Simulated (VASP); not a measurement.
# CaI2 in VASP: single point with HSE06

Aim: the single point of CaI2 with HSE06.

Everything below comes from runs of VASP 6.6.1. Logs are shortened: lines on timing, memory, paths and dates and some standing lists are left out, and cuts for length are marked.

## (1) The cell of the first run

The cell holds a slab with vacuum, 3 atoms: a = 4.348 Å, b = 4.348 Å, c = 30.400 Å, α = 90.00°, β = 90.00°, γ = 120.00°.

## (2) Single point, HSE06

POSCAR reads:

```
CaI2
1.0
    4.3481423984      0.0000000000      0.0000000000
   -2.1740711992      3.7656017763      0.0000000000
    0.0000000000      0.0000000000     30.4000000000
Ca I
1 2
Direct
    0.0000000000      0.0000000000      0.5000000000
    0.3333333333      0.6666666667      0.5588771545
    0.6666666667      0.3333333333      0.4411228455
```

INCAR.step1 reads:

```
PREC = Accurate
ENCUT = 520
EDIFF = 1E-5
ISMEAR = 0
SIGMA = 0.01
LREAL = False
LASPH = True
NELM = 100
ALGO = Normal
ISIF = 2
LWAVE = True
LCHARG = False
LDIPOL = True
IDIPOL = 3
DIPOL = 0.5 0.5 0.500
GGA = PE
NBANDS = 19
LUSENCCL = False
```

INCAR.step2 reads:

```
PREC = Accurate
ENCUT = 520
EDIFF = 1E-6
ISMEAR = 0
SIGMA = 0.01
LREAL = False
LASPH = True
NELM = 100
ALGO = Normal
ISIF = 2
LWAVE = False
LCHARG = False
LDIPOL = True
IDIPOL = 3
DIPOL = 0.5 0.5 0.500
GGA = PE
LHFCALC = True
HFSCREEN = 0.2079
PRECFOCK = Normal
ISTART = 1
NBANDS = 19
LUSENCCL = False
```

KPOINTS reads:

```
regular mesh
0
Gamma
  3 3 1
```

Potentials or basis: VASP PAW PBE potentials, release 64 (Ca_sv, I).

Run with:

```bash
> cat potpaw_PBE.64/Ca_sv/POTCAR potpaw_PBE.64/I/POTCAR > POTCAR
> cp INCAR.step1 INCAR
> mpirun -np 1 vasp_std > vasp.out
> cp INCAR.step2 INCAR
> mpirun -np 1 vasp_std > vasp.out
```

OUTCAR:

```text
PREC = Accurate
   ENCUT = 520
   EDIFF = 1E-6
   ISMEAR = 0
   LREAL = False
   LASPH = True
   NELM = 100
   ISIF = 2
   GGA = PE
   LHFCALC = True
   HFSCREEN = 0.2079
   PRECFOCK = Normal
   ISTART = 1

 ion  position               nearest neighbor table
   1  0.000  0.000  0.500-   2 3.08   3 3.08   3 3.08   2 3.08   3 3.08   2 3.08
   2  0.333  0.667  0.559-   1 3.08   1 3.08   1 3.08
   3  0.667  0.333  0.441-   1 3.08   1 3.08   1 3.08

  LATTYP: Found a hexagonal cell.
 ALAT       =     4.3481423984
 C/A-ratio  =     6.9914913576

  Lattice vectors:

 A1 = (   4.3481423984,   0.0000000000,   0.0000000000)
 A2 = (  -2.1740711992,   3.7656017763,   0.0000000000)
 A3 = (   0.0000000000,   0.0000000000,  30.4000000000)

Analysis of symmetry for initial positions (statically):
=====================================================================
 Subroutine PRICEL returns:
 Original cell was already a primitive cell.

 Routine SETGRP: Setting up the symmetry group for a
 hexagonal supercell.

 Subroutine GETGRP returns: Found 12 space group operations
 (whereof 12 operations were pure point group operations)
 out of a pool of 24 trial point group operations.

The static configuration has the point symmetry D_3d.

Analysis of symmetry for dynamics (positions and initial velocities):
=====================================================================
 Subroutine PRICEL returns:
 Original cell was already a primitive cell.

 Routine SETGRP: Setting up the symmetry group for a
 hexagonal supercell.

 Subroutine GETGRP returns: Found 12 space group operations
 (whereof 12 operations were pure point group operations)
 out of a pool of 24 trial point group operations.

The dynamic configuration has the point symmetry D_3d.

 Subroutine INISYM returns: Found 12 space group operations
 (whereof 12 operations are pure point group operations),
 and found     1 'primitive' translations

----------------------------------------------------------------------------------------

                                     Primitive cell

  volume of cell :     497.7505

  direct lattice vectors                    reciprocal lattice vectors
     4.348142398  0.000000000  0.000000000     0.229983268  0.132780902 -0.000000000
    -2.174071199  3.765601776  0.000000000     0.000000000  0.265561804  0.000000000
     0.000000000  0.000000000 30.400000000     0.000000000 -0.000000000  0.032894737

  length of vectors
     4.348142398  4.348142398 30.400000000     0.265561804  0.265561804  0.032894737

  position of ions in fractional coordinates (direct lattice)
     0.000000000  0.000000000  0.500000000
     0.333333333  0.666666667  0.558877155
     0.666666667  0.333333333  0.441122845

  ion indices of the primitive-cell ions
   primitive index   ion index
                 1           1
                 2           2
                 3           3

----------------------------------------------------------------------------------------

 KPOINTS: regular mesh

Automatic generation of k-mesh.
 Grid dimensions read from file:
 generate k-points for:    3    3    1

 Generating k-lattice:

  Cartesian coordinates                     Fractional coordinates (reciprocal lattice)
     0.076661089  0.044260301 -0.000000000     0.333333333  0.000000000  0.000000000
     0.000000000  0.088520601  0.000000000     0.000000000  0.333333333  0.000000000
     0.000000000 -0.000000000  0.032894737     0.000000000  0.000000000  1.000000000

  Length of vectors
     0.088520601  0.088520601  0.032894737

  Shift w.r.t. Gamma in fractional coordinates (k-lattice)
     0.000000000  0.000000000  0.000000000

 Subroutine IBZKPT returns following result:
 ===========================================

 Found      3 irreducible k-points:

 Following reciprocal coordinates:
            Coordinates               Weight
  0.000000  0.000000  0.000000      1.000000
  0.333333  0.000000  0.000000      6.000000
  0.333333  0.333333  0.000000      2.000000
   k-points           NKPTS =      3   k-points in BZ     NKDIM =      9   number of bands    NBANDS=     19
   number of dos      NEDOS =    301   number of ions     NIONS =      3
   total plane-waves  NPLWV = 245760
   dimension x,y,z NGX =    32 NGY =   32 NGZ =  240
   dimension x,y,z NGXF=    64 NGYF=   64 NGZF=  480
   ions per type =               1   2
   NGX,Y,Z   is equivalent  to a cutoff of  12.23, 12.23, 13.12 a.u.
   NGXF,Y,Z  is equivalent  to a cutoff of  24.47, 24.47, 26.25 a.u.
 SYSTEM =  unknown system
   PREC   = accura    normal or accurate (medium, high low for compatibility)
   ISTART =      1    job   : 0-new  1-cont  2-samecut
   ICHARG =      0    charge: 1-file 2-atom 10-const
   ISPIN  =      1    spin polarized calculation?
   LNONCOLLINEAR =      F non collinear calculations
   LSORBIT =      F    spin-orbit coupling
   LASPH  =      T    aspherical Exc in radial PAW
   ENCUT  =  520.0 eV  38.22 Ry    6.18 a.u.   8.08  8.08 56.52*2*pi/ulx,y,z
   NELM   =    100;   NELMIN=  2; NELMDL=  0     # of ELM steps
   EDIFF  = 0.1E-05   stopping-criterion for ELM
   LREAL  =      F    real-space projection
   EDIFFG = 0.1E-04   stopping-criterion for IOM
   NSW    =      0    number of steps for IOM
   IBRION =     -1    ionic relax: 0-MD 1-quasi-New 2-CG
   NFREE  =      0    steps in history (QN), initial steepest desc. (CG)
   ISIF   =      2    stress and relaxation
   ISYM   =      3    0-nonsym 1-usesym 2-fastsym
   POTIM  = 0.5000    time-step for ionic-motion
   TEBEG  =    0.0;   TEEND  =   0.0 temperature during run
   PSTRESS=    0.0 pullay stress
   NELECT =      24.0000    total number of electrons
   NUPDOWN=      -1.0000    fix difference up-down
   EMIN   =  10.00;   EMAX   =-10.00  energy-range for DOS
   EFERMI =   0.00;   METHOD = LEGACY
   ISMEAR =     0;   SIGMA  =   0.01  broadening in eV -4-tet -1-fermi 0-gaus
   EFERMI_NEDOS =   21; number of points for ismear=-14 and -15
   IALGO  =     38    algorithm
   IMIX   =      1    mixing-type and parameters
     AMIX     =   0.40;   BMIX     =  1.00
     AMIX_MAG =   1.60;   BMIX_MAG =  1.00
  volume/ion in A,a.u.               =     165.92      1119.66
  Fermi-wavevector in a.u.,A,eV,Ry     =   0.595856  1.126005  4.830672  0.355044
  Thomas-Fermi vector in A             =   1.645980
   LORBIT       =      0    0 simple, 1 ext, 2 COOP (PROOUT), +10 PAW based schemes
   GGA     = PE    functional components
   LHFCALC =     T    Hartree Fock is set to
   PRECFOCK=normal    Normal, Fast or Accurate (Low or Medium for compatibility)
   ENCUT4O =  -1.0   cutoff for four orbital integrals eV
   NKREDX  =     1    reduce k-point grid by
   NKREDY  =     1    reduce k-point grid by
   NKREDZ  =     1    reduce k-point grid by
   AEXX    =    0.2500 exact exchange contribution
   HFSCREEN=    0.2079 screening length (either q_TF or 0.3 A-1)
   HFSCREENC=   0.2079 screening length for correlation (either q_TF or 0.3 A-1)
   ENCUTFOCK=  -1.0 apply spherical cutoff to Coloumb kernel
   IVDW    =     0    specifies the selected vdW correction
   LEPSILON=     F    determine dielectric tensor
   LRPA    =     F    only Hartree local field effects (RPA)
 non-spin polarized calculation
 Gauss-broadening in eV      SIGMA  =   0.01
  energy-cutoff  :      520.00
  volume of cell :      497.75
 maximum number of plane-waves:     13446
  NGX = 28; NGY = 28; NGZ =180

 number of electron      23.9999998 magnetization

 dipolmoment           0.000000      0.000000     -0.000000 electrons x Angstroem

 Free energy of the ion-electron system (eV)
  ---------------------------------------------------
  ext. energy  EPLUGINS =         0.00000000
  ---------------------------------------------------
  free energy    TOTEN  =       -11.22345088 eV

  energy without entropy =      -11.22345088  energy(sigma->0) =      -11.22345088

 E-fermi :  -5.2525     XC(G=0):  -1.7975

 val. band max:       -5.3145975867   @ k =   0.0000   0.0000   0.0000
 cond. band min:      -0.3077569403   @ k =   0.3333   0.0000   0.0000
 fundamental gap:      5.0068406464
 Fermi energy:        -5.2524502961

 k-point     1 :       0.0000    0.0000    0.0000
  band No.  band energies     occupation
      1     -47.8783      2.00000
      2     -27.4520      2.00000
      3     -27.4139      2.00000
      4     -27.4139      2.00000
      5     -17.6453      2.00000
      6     -17.2428      2.00000
[... 11 lines left out ...]
     18       1.7037      0.00000
     19       1.9242      0.00000

 k-point     2 :       0.3333    0.0000    0.0000
  band No.  band energies     occupation
      1     -47.8760      2.00000
      2     -27.4643      2.00000
      3     -27.4363      2.00000
      4     -27.4239      2.00000
      5     -17.2897      2.00000
      6     -17.1438      2.00000
[... 11 lines left out ...]
     18       2.2403      0.00000
     19       2.5822      0.00000

 k-point     3 :       0.3333    0.3333    0.0000
  band No.  band energies     occupation
      1     -47.8748      2.00000
      2     -27.4587      2.00000
      3     -27.4587      2.00000
      4     -27.4293      2.00000
      5     -17.0944      2.00000
      6     -17.0944      2.00000
[... 11 lines left out ...]
     18       2.8830      0.00000
     19       3.5918      0.00000

------------------------ aborting loop because EDIFF is reached ----------------------------------------

 vacuum level on the upper side and lower side of the slab       (xc-potential included)         0.003         0.003

  FORCE on cell =-STRESS in cart. coord.  units (eV):
  Direction    XX          YY          ZZ          XY          YZ          ZX
  --------------------------------------------------------------------------------------
  -------------------------------------------------------------------------------------
  Total        1.8416998      1.8416998      0.6480228     -0.0000000      0.0000000     -0.0000000
  in kB        5.9281296      5.9281296      2.0858792     -0.0000000      0.0000000     -0.0000000
  external PRESSURE =       4.6473795 kB  Pullay stress =       0.0000000 kB

 VOLUME and BASIS-vectors are now :
 -----------------------------------------------------------------------------
  energy-cutoff  :      520.00
  volume of cell :      497.75
      direct lattice vectors                 reciprocal lattice vectors
     4.348142398  0.000000000  0.000000000     0.229983268  0.132780902 -0.000000000
    -2.174071199  3.765601776  0.000000000     0.000000000  0.265561804  0.000000000
     0.000000000  0.000000000 30.400000000     0.000000000 -0.000000000  0.032894737

 POSITION                                       TOTAL-FORCE (eV/Angst)
 -----------------------------------------------------------------------------------
      0.00000      0.00000     15.20000         0.000000     -0.000000      0.000000
     -0.00000      2.51040     16.98987         0.000000      0.000000      0.187738
      2.17407      1.25520     13.41013        -0.000000     -0.000000     -0.187738
 -----------------------------------------------------------------------------------
    total drift:                               -0.000000      0.000000      0.000000

  FREE ENERGIE OF THE ION-ELECTRON SYSTEM (eV)
  ---------------------------------------------------
  free  energy   TOTEN  =       -11.2234508848 eV

  energy  without entropy=      -11.2234508848  energy(sigma->0) =      -11.22345088

 vacuum level on the upper side and lower side of the slab         1.915         1.915
```

Wall time 2.8 min (1 × NVIDIA H100 80GB with 1 thread of AMD EPYC 7R13 (Zen 3), shared host); peak memory 1.4 GiB.

Results:

```
Free energy            : -11.2235 eV
Largest force          : 0.188 eV/Å
Band gap on the k mesh : 5.01 eV (least direct gap 5.58 eV)
```

Forces on the atoms (eV/Å):
```
Ca   0.000  0.000  0.000
I    0.000  0.000  0.188
I    0.000  0.000 -0.188
```

Levels at points of the mesh, in eV from the valence-band top:
```tsv
k point	band 10	band 11	band 12	band 13	band 14	band 15
(0.00, 0.00, 0.00)	-0.60	0.00	0.00	5.77	5.96	5.98
```

Caveat: the k points lie up to 0.56 Å⁻¹ apart; the PAW data sets were made with another functional, which shifts forces and pressure a little; spin-orbit coupling is left out, which moves the levels of the heavy elements.
